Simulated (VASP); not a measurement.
VASP runs on ScBi (space group Fm-3m) share one base input (LDA (Ceperley-Alder, Perdew-Zunger), plane waves, VASP's LDA PAW potentials (set 64)) and change the settings named in each case.

KPOINTS:
```
Automatic mesh
0
G
8 8 8
```

**POSCAR**
```
ScBi
1
    0.0000000000     3.0777590000     3.0777590000
    3.0777590000     0.0000000000     3.0777590000
    3.0777590000     3.0777590000     0.0000000000
Sc Bi
1 1
Direct
  0.5000000000   0.5000000000   0.5000000000
  0.0000000000   0.0000000000   0.0000000000
```

**INCAR**
```
LASPH = .TRUE.   # aspherical one-centre terms
LREAL = .FALSE.
PREC = Accurate
LCHARG = .FALSE.
NELM = 100
EDIFF = 1E-6   # SCF stop (eV)
SYSTEM = ScBi
ALGO = Normal   # blocked Davidson
SIGMA = 0.2   # width (eV)
ISMEAR = 0
ISIF = 2
LWAVE = .FALSE.
LMAXMIX = 4   # l cut-off of mixed one-centre charges
ENCUT = 300
```

POTCAR, in this order: Sc_sv Bi_d (LDA.64 set). Program: vasp_std.

| change | E(σ→0) (eV/atom) | pressure (GPa) | −TS (eV) |
|---|---|---|---|
| base run | -6.3273 | -7.63 | -0.0105 |
| GGA = PS, POTCAR Sc_sv Bi_d (PBE.64 set) | -6.1350 | -5.94 | -0.0104 |
| GGA_COMPAT = .FALSE., LNONCOLLINEAR = .TRUE., LSORBIT = .TRUE., MAGMOM = 0.0 0.0 0.0 0.0 0.0 0.0, program vasp_ncl | -6.7143 | -7.65 | -0.0091 |
| KPOINTS 5×5×5 Γ-centred mesh | -6.3224 | -7.58 | -0.0099 |
 Energies of different potentials or functionals have different zeros. At this cut-off the stress carries a Pulay error, which pulls relaxed volumes low.

The structure comes from a computed database's ScBi entry (Fm-3m); how it stands against other phases isn't given here. The cell was not relaxed at this level, and it may have been scaled.
